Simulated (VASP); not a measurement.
A convergence study with VASP on PbSe (rock salt): one setting is varied, all else stays as given below, so the limit is that of these other settings. Each run relaxes cell and ions from the cell shown.

```xyz
2
Lattice="0.0000 3.0600 3.0600 3.0600 0.0000 3.0600 3.0600 3.0600 0.0000" Properties=species:S:1:pos:R:3 pbc="T T T"
Pb     0.0000     0.0000     0.0000
Se     3.0600     3.0600     3.0600
```

All values below come from PBEsol GGA, VASP's PBE PAW potentials (set 64) (plane waves; VASP 6.6.1). The tightest run used: 550 eV cut-off, 11×11×11 Γ-centred mesh, Gaussian smearing of 0.050 eV, potentials Pb_d Se.

Gaps are read on the run's mesh, which can miss a band edge. They leave out spin–orbit coupling, which changes the gap of this lead compound strongly.

Q: The settings run are 2×2×2 mesh; 3×3×3 mesh; 4×4×4 mesh; 5×5×5 mesh; 7×7×7 mesh; 8×8×8 mesh; 9×9×9 mesh; 10×10×10 mesh; 11×11×11 mesh. From which on does the relaxed volume stay within 0.1 Å³/atom of the tightest run?

A: From 7×7×7 mesh on: it is off by 0.034 there and by no more than 0.1 in any finer run, while 5×5×5 mesh is off by 0.104.
```
setting        relaxed volume (Å³/atom)  E (eV/atom)  gap on the mesh (eV)  irreducible k-points  difference judged (Å³/atom)
-------------  ------------------------  -----------  --------------------  --------------------  ---------------------------
2×2×2 mesh                       32.703      -3.7460                 0.301                     3                        4.290
3×3×3 mesh                       27.865      -4.5229                 1.982                     4                        0.548
4×4×4 mesh                       28.409      -4.4542                 0.173                     8                        0.003
5×5×5 mesh                       28.308      -4.4658                 1.131                    10                        0.104
7×7×7 mesh                       28.379      -4.4601                 0.815                    20                        0.034
8×8×8 mesh                       28.413      -4.4588                 0.172                    29                        0.000
9×9×9 mesh                       28.402      -4.4589                 0.639                    35                        0.010
10×10×10 mesh                    28.421      -4.4584                 0.173                    47                        0.008
11×11×11 mesh                    28.413      -4.4585                 0.531                    56                        0.000
```

The compound is PbSe in the rock salt structure.
